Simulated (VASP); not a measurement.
Elastic constants (GPa) of a crystal from PBE GGA, VASP's PBE PAW potentials (set 64) (VASP):

|  | xx | yy | zz | yz | xz | xy |
|---|---|---|---|---|---|---|
| xx | 241.0 | 50.1 | 50.1 | 0.0 | 0.0 | 0.0 |
| yy | 50.1 | 241.0 | 50.1 | 0.0 | 0.0 | 0.0 |
| zz | 50.1 | 50.1 | 241.0 | 0.0 | 0.0 | 0.0 |
| yz | 0.0 | 0.0 | 0.0 | 59.5 | 0.0 | 0.0 |
| xz | 0.0 | 0.0 | 0.0 | 0.0 | 59.5 | 0.0 |
| xy | 0.0 | 0.0 | 0.0 | 0.0 | 0.0 | 59.5 |

The 4f electrons are frozen in the core of the lanthanide potential, so 4f levels, which can set the real gap, and their magnetism are missing.

Work out the Voigt, Reuss and Hill moduli, Young's modulus and Poisson's ratio.

All eigenvalues are positive (smallest 59.5 GPa), so the crystal is stable. K_V = (C11+C22+C33+2(C12+C13+C23))/9 = (723.0 + 2×150.3)/9 = 113.7 GPa; G_V = (723.0 − 150.3 + 3×178.5)/15 = 73.9 GPa. From the compliances, K_R = 113.7 GPa and G_R = 70.1 GPa. Hill: K = 113.7 GPa, G = 72.0 GPa, E = 9KG/(3K+G) = 178.3 GPa, ν = (3K−2G)/(2(3K+G)) = 0.239. K/G = 1.58, below Pugh's 1.75; universal anisotropy A^U = 0.27.

With a density of 9.05 g/cm³, what are the mean sound speeds?

v_l = √((K+4G/3)/ρ) = 4.81 km/s and v_t = √(G/ρ) = 2.82 km/s. The crystal is EuO (rock salt), cubic.

The compound is EuO in the rock salt structure. It was relaxed first, which changed the volume by -9 %.
